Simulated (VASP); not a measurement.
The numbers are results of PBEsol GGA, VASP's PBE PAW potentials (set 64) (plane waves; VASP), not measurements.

VASP input:

File KPOINTS:
```
Automatic mesh
0
gamma
6 6 4
0 0 0
```

INCAR:
```
SYSTEM=SnS2
PREC=Accurate; ENCUT=480; LREAL=F
LASPH=T
EDIFF=1E-6; NELM=100; ALGO=Normal
LMAXMIX=4
ISMEAR=0; SIGMA=0.05
GGA=PS
IBRION=2; NSW=60; ISIF=3
EDIFFG=-0.02
LWAVE=F; LCHARG=F
```

### POSCAR
```
SnS2
1
    3.6596851242     0.0000000000     0.0000000000
   -1.8298425621     3.1693805658    -0.0000000000
    0.0000000000     0.0000000000     5.9081302443
Sn S
1 2
Direct
  1.0000000000   0.0000000000   0.0000000000
  0.3333330000   0.6666670000   0.2487159659
  0.6666670000   0.3333330000   0.7512840341
```

POTCAR, in this order: Sn_d S (PBE.64 set). Program: vasp_std.

Task: What will the output report for the number of irreducible k-points (NKPTS), largest plane-wave count, number of space-group operations, FFT grid (NGX, NGY, NGZ)?

Result: 
```yaml
number of irreducible k-points (NKPTS): 24
largest_plane_wave_count: 1659
number_of_space_group_operations: 12
FFT grid (NGX, NGY, NGZ): 28 × 28 × 42
```

The compound is SnS2 in the 1T layered structure. This run relaxes it. Symmetry was kept, so distortions that lower it aren't found. The start is the result of an earlier pass.
